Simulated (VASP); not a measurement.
# Os3Rh (Pm-3m) in VASP: notebook

The runs below take Os3Rh through relaxation of cell and atoms, single point, with PBEsol.

All numbers are computed with VASP 6.6.1; they aren't measurements. Logs are shortened: lines on timing, memory, paths and dates and some standing lists are left out, and cuts for length are marked.

**1. The cell of the first run**

Symmetry: Pm-3m, No. 221, cubic system. Conventional cell: a = 4.020 Å, b = 4.020 Å, c = 4.020 Å, α = 90.00°, β = 90.00°, γ = 90.00°. Within 3.7 Å of Rh (site symmetry m-3m) lie 12 Os at 2.84 Å. Within 3.7 Å of Os (site symmetry 4/mmm) lie 4 Rh at 2.84 Å and 8 Os at 2.84 Å.

**2. Relaxation of cell and atoms, PBEsol**

INCAR reads:

```
PREC = Accurate
ENCUT = 600
EDIFF = 1E-7
ISMEAR = -1
SIGMA = 0.05
LREAL = False
LASPH = True
NELM = 120
ALGO = Normal
ISIF = 3
LWAVE = False
LCHARG = False
GGA = PS
IBRION = 2
NSW = 60
EDIFFG = -0.02
GGA_COMPAT = False
NELMIN = 4
```

KPOINTS reads:

```
regular mesh
0
Gamma
  6 6 6
```

POSCAR reads:

```
Os3Rh
1.0
    4.0200000000      0.0000000000      0.0000000000
    0.0000000000      4.0200000000      0.0000000000
    0.0000000000      0.0000000000      4.0200000000
Rh Os
1 3
Direct
    0.0000000000      0.0000000000      0.0000000000
    0.0000000000      0.5000000000      0.5000000000
    0.5000000000      0.0000000000      0.5000000000
    0.5000000000      0.5000000000      0.0000000000
```

Potentials or basis: VASP PAW PBE potentials, release 64 (Rh_pv, Os).

Started as:

```
> cat potpaw_PBE.64/Rh_pv/POTCAR potpaw_PBE.64/Os/POTCAR > POTCAR
> mpirun -np 1 vasp_std > vasp.out
```

OUTCAR:

```text
PREC = Accurate
   ENCUT = 600
   EDIFF = 1E-7
   ISMEAR = -1
   LREAL = False
   LASPH = True
   NELM = 120
   ISIF = 3
   GGA = PS
   IBRION = 2
   NSW = 60
   EDIFFG = -0.02
   NELMIN = 4

 ion  position               nearest neighbor table
   1  0.000  0.000  0.000-   2 2.84   3 2.84   4 2.84   2 2.84   3 2.84   2 2.84   4 2.84   2 2.84
                             3 2.84   4 2.84   3 2.84   4 2.84
   2  0.000  0.500  0.500-   1 2.84   3 2.84   4 2.84   1 2.84   4 2.84   1 2.84   3 2.84   1 2.84
                             3 2.84   4 2.84   4 2.84   3 2.84
   3  0.500  0.000  0.500-   1 2.84   2 2.84   4 2.84   1 2.84   4 2.84   2 2.84   4 2.84   4 2.84
                             1 2.84   2 2.84   1 2.84   2 2.84
   4  0.500  0.500  0.000-   1 2.84   2 2.84   3 2.84   2 2.84   3 2.84   1 2.84   3 2.84   3 2.84
                             1 2.84   2 2.84   2 2.84   1 2.84

  LATTYP: Found a simple cubic cell.
 ALAT       =     4.0200000000

  Lattice vectors:

 A1 = (   4.0200000000,   0.0000000000,   0.0000000000)
 A2 = (   0.0000000000,   4.0200000000,   0.0000000000)
 A3 = (   0.0000000000,   0.0000000000,   4.0200000000)

Analysis of symmetry for initial positions (statically):
=====================================================================
 Subroutine PRICEL returns:
 Original cell was already a primitive cell.

 Routine SETGRP: Setting up the symmetry group for a
 simple cubic supercell.

 Subroutine GETGRP returns: Found 48 space group operations
 (whereof 48 operations were pure point group operations)
 out of a pool of 48 trial point group operations.

The static configuration has the point symmetry O_h .

Analysis of symmetry for dynamics (positions and initial velocities):
=====================================================================
 Subroutine PRICEL returns:
 Original cell was already a primitive cell.

 Routine SETGRP: Setting up the symmetry group for a
 simple cubic supercell.

 Subroutine GETGRP returns: Found 48 space group operations
 (whereof 48 operations were pure point group operations)
 out of a pool of 48 trial point group operations.

The dynamic configuration has the point symmetry O_h .

 Subroutine INISYM returns: Found 48 space group operations
 (whereof 48 operations are pure point group operations),
 and found     1 'primitive' translations

----------------------------------------------------------------------------------------

                                     Primitive cell

  volume of cell :      64.9648

  direct lattice vectors                    reciprocal lattice vectors
     4.020000000  0.000000000  0.000000000     0.248756219  0.000000000  0.000000000
     0.000000000  4.020000000  0.000000000     0.000000000  0.248756219  0.000000000
     0.000000000  0.000000000  4.020000000     0.000000000  0.000000000  0.248756219

  length of vectors
     4.020000000  4.020000000  4.020000000     0.248756219  0.248756219  0.248756219

  position of ions in fractional coordinates (direct lattice)
     0.000000000  0.000000000  0.000000000
     0.000000000  0.500000000  0.500000000
     0.500000000  0.000000000  0.500000000
     0.500000000  0.500000000  0.000000000

  ion indices of the primitive-cell ions
   primitive index   ion index
                 1           1
                 2           2
                 3           3
                 4           4

----------------------------------------------------------------------------------------

 KPOINTS: regular mesh

Automatic generation of k-mesh.
 Grid dimensions read from file:
 generate k-points for:    6    6    6

 Generating k-lattice:

  Cartesian coordinates                     Fractional coordinates (reciprocal lattice)
     0.041459370  0.000000000  0.000000000     0.166666667  0.000000000  0.000000000
     0.000000000  0.041459370  0.000000000     0.000000000  0.166666667  0.000000000
     0.000000000  0.000000000  0.041459370     0.000000000  0.000000000  0.166666667

  Length of vectors
     0.041459370  0.041459370  0.041459370

  Shift w.r.t. Gamma in fractional coordinates (k-lattice)
     0.000000000  0.000000000  0.000000000

 Subroutine IBZKPT returns following result:
 ===========================================

 Found     20 irreducible k-points:

 Following reciprocal coordinates:
            Coordinates               Weight
  0.000000  0.000000  0.000000      1.000000
  0.166667  0.000000  0.000000      6.000000
  0.333333  0.000000  0.000000      6.000000
  0.500000  0.000000  0.000000      3.000000
  0.166667  0.166667  0.000000     12.000000
  0.333333  0.166667  0.000000     24.000000
[... 12 lines left out ...]
  0.500000  0.500000  0.333333      6.000000
  0.500000  0.500000  0.500000      1.000000
   k-points           NKPTS =     20   k-points in BZ     NKDIM =     20   number of bands    NBANDS=     23
   number of dos      NEDOS =    301   number of ions     NIONS =      4
   total plane-waves  NPLWV =  32768
   dimension x,y,z NGX =    32 NGY =   32 NGZ =   32
   dimension x,y,z NGXF=    64 NGYF=   64 NGZF=   64
   ions per type =               1   3
   NGX,Y,Z   is equivalent  to a cutoff of  13.23, 13.23, 13.23 a.u.
   NGXF,Y,Z  is equivalent  to a cutoff of  26.47, 26.47, 26.47 a.u.
 SYSTEM =  unknown system
   PREC   = accura    normal or accurate (medium, high low for compatibility)
   ISTART =      0    job   : 0-new  1-cont  2-samecut
   ICHARG =      2    charge: 1-file 2-atom 10-const
   ISPIN  =      1    spin polarized calculation?
   LNONCOLLINEAR =      F non collinear calculations
   LSORBIT =      F    spin-orbit coupling
   LASPH  =      T    aspherical Exc in radial PAW
   ENCUT  =  600.0 eV  44.10 Ry    6.64 a.u.   8.03  8.03  8.03*2*pi/ulx,y,z
   NELM   =    120;   NELMIN=  4; NELMDL= -5     # of ELM steps
   EDIFF  = 0.1E-06   stopping-criterion for ELM
   LREAL  =      F    real-space projection
   EDIFFG = -.2E-01   stopping-criterion for IOM
   NSW    =     60    number of steps for IOM
   IBRION =      2    ionic relax: 0-MD 1-quasi-New 2-CG
   NFREE  =      1    steps in history (QN), initial steepest desc. (CG)
   ISIF   =      3    stress and relaxation
   ISYM   =      2    0-nonsym 1-usesym 2-fastsym
   POTIM  = 0.5000    time-step for ionic-motion
   TEBEG  =    0.0;   TEEND  =   0.0 temperature during run
   PSTRESS=    0.0 pullay stress
   NELECT =      39.0000    total number of electrons
   NUPDOWN=      -1.0000    fix difference up-down
   EMIN   =  10.00;   EMAX   =-10.00  energy-range for DOS
   EFERMI =   0.00;   METHOD = LEGACY
   ISMEAR =    -1;   SIGMA  =   0.05  broadening in eV -4-tet -1-fermi 0-gaus
   EFERMI_NEDOS =   21; number of points for ismear=-14 and -15
   IALGO  =     38    algorithm
   IMIX   =      4    mixing-type and parameters
     AMIX     =   0.40;   BMIX     =  1.00
     AMIX_MAG =   1.60;   BMIX_MAG =  1.00
  volume/ion in A,a.u.               =      16.24       109.60
  Fermi-wavevector in a.u.,A,eV,Ry     =   1.381032  2.609771 25.949692  1.907249
  Thomas-Fermi vector in A             =   2.505854
   LORBIT       =      0    0 simple, 1 ext, 2 COOP (PROOUT), +10 PAW based schemes
   GGA     = PS    functional components
   LHFCALC =     F    Hartree Fock is set to
   AEXX    =    0.0000 exact exchange contribution
   IVDW    =     0    specifies the selected vdW correction
   LEPSILON=     F    determine dielectric tensor
   LRPA    =     F    only Hartree local field effects (RPA)
 conjugate gradient relaxation of ions
 non-spin polarized calculation
  energy-cutoff  :      600.00
  volume of cell :       64.96
 maximum number of plane-waves:      2192
   NGX = 17   NGY = 17   NGZ = 17

--------------------------------------- Ionic step        1  -------------------------------------------

 number of electron      38.9999993 magnetization

 Free energy of the ion-electron system (eV)
  ---------------------------------------------------
  ext. energy  EPLUGINS =         0.00000000
  ---------------------------------------------------
  free energy    TOTEN  =       -42.85610211 eV

  energy without entropy =      -42.82793363  energy(sigma->0) =      -42.84201787

------------------------ aborting loop because EDIFF is reached ----------------------------------------

  FORCE on cell =-STRESS in cart. coord.  units (eV):
  Direction    XX          YY          ZZ          XY          YZ          ZX
  --------------------------------------------------------------------------------------
  -------------------------------------------------------------------------------------
  Total      -17.6092537    -17.6092537    -17.6092537      0.0000000      0.0000000      0.0000000
  in kB     -434.2835452   -434.2835452   -434.2835452      0.0000000      0.0000000      0.0000000
  external PRESSURE =    -434.2835452 kB  Pullay stress =       0.0000000 kB
[... 95 lines left out ...]
  FREE ENERGIE OF THE ION-ELECTRON SYSTEM (eV)
  ---------------------------------------------------
  free  energy   TOTEN  =       -44.3146949721 eV

  energy  without entropy=      -44.2928346082  energy(sigma->0) =      -44.30376479

 E-fermi :   9.7801     XC(G=0): -14.1001

 val. band max:        9.6352428728   @ k =   0.5000   0.5000   0.0000
 cond. band min:       9.7838766725   @ k =   0.5000   0.1667   0.1667
 fundamental gap:      0.1486337997
 Fermi energy:         9.7800830523

 k-point     1 :       0.0000    0.0000    0.0000
  band No.  band energies     occupation
      1     -37.2594      2.00000
      2     -37.2594      2.00000
      3     -37.2594      2.00000
      4      -0.5351      2.00000
      5       2.3632      2.00000
      6       2.5090      2.00000
[... 509 lines left out ...]
     22      11.0481      0.00000
     23      11.2745      0.00000

[... ionic steps 4 to 12 ...]

--------------------------------------- Ionic step       13  -------------------------------------------

 number of electron      39.0000001 magnetization

------------------------ aborting loop because EDIFF is reached ----------------------------------------

  FORCE on cell =-STRESS in cart. coord.  units (eV):
  Direction    XX          YY          ZZ          XY          YZ          ZX
  --------------------------------------------------------------------------------------
  -------------------------------------------------------------------------------------
  Total       -0.1706758     -0.1706758     -0.1706758      0.0000000     -0.0000000      0.0000000
  in kB       -4.9420375     -4.9420375     -4.9420375      0.0000000     -0.0000000      0.0000000
  external PRESSURE =      -4.9420375 kB  Pullay stress =       0.0000000 kB
[... 61 lines left out ...]
  energy  without entropy=      -44.3855161985  energy(sigma->0) =      -44.39593396

--------------------------------------- Ionic step       15  -------------------------------------------

 number of electron      39.0000001 magnetization

 Free energy of the ion-electron system (eV)
  ---------------------------------------------------
  ext. energy  EPLUGINS =         0.00000000
  ---------------------------------------------------
  free energy    TOTEN  =       -44.40640322 eV

  energy without entropy =      -44.38558692  energy(sigma->0) =      -44.39599507

 E-fermi :  10.1263     XC(G=0): -14.2252

 val. band max:        9.9714206773   @ k =   0.5000   0.5000   0.0000
 cond. band min:      10.1306023937   @ k =   0.5000   0.1667   0.1667
 fundamental gap:      0.1591817164
 Fermi energy:        10.1262507167

 k-point     1 :       0.0000    0.0000    0.0000
  band No.  band energies     occupation
      1     -36.9823      2.00000
      2     -36.9823      2.00000
      3     -36.9823      2.00000
      4      -0.3823      2.00000
      5       2.4792      2.00000
      6       2.6294      2.00000
[... 540 lines left out ...]
  FREE ENERGIE OF THE ION-ELECTRON SYSTEM (eV)
  ---------------------------------------------------
  free  energy   TOTEN  =       -44.4064032173 eV

  energy  without entropy=      -44.3855869183  energy(sigma->0) =      -44.39599507

 reached required accuracy - stopping structural energy minimisation
```

Wall time 4.9 min (1 thread of Intel Xeon 8481C, shared host); peak memory 0.21 GiB.

Results:

```yaml
Free_energy: -44.4064 eV
Relaxed_volume: 13.82 Å³/atom
Relaxed_cell: a = 3.809 Å, b = 3.809 Å, c = 3.809 Å, α = 90.00°, β = 90.00°, γ = 90.00°
Space_group_after_relaxing_to_0.1_Å: Pm-3m (No. 221)
Pressure_after_relaxing: 0.0 GPa
```

Final structure:
```yaml
crystal:
  lattice:
    - [3.80906, 0.00000, 0.00000]
    - [0.00000, 3.80906, 0.00000]
    - [0.00000, 0.00000, 3.80906]
  atoms:
    - { symbol: Rh, position: [0.00000, 0.00000, 0.00000] }
    - { symbol: Os, position: [0.00000, 0.50000, 0.50000] }
    - { symbol: Os, position: [0.50000, 0.00000, 0.50000] }
    - { symbol: Os, position: [0.50000, 0.50000, 0.00000] }
```

Caveat: the highest band is partly filled, so the run has too few bands; the PAW data sets were made with another functional, which shifts forces and pressure a little; spin-orbit coupling is left out, which moves the levels of the heavy elements.

(Part 1 of 2 ends here.)
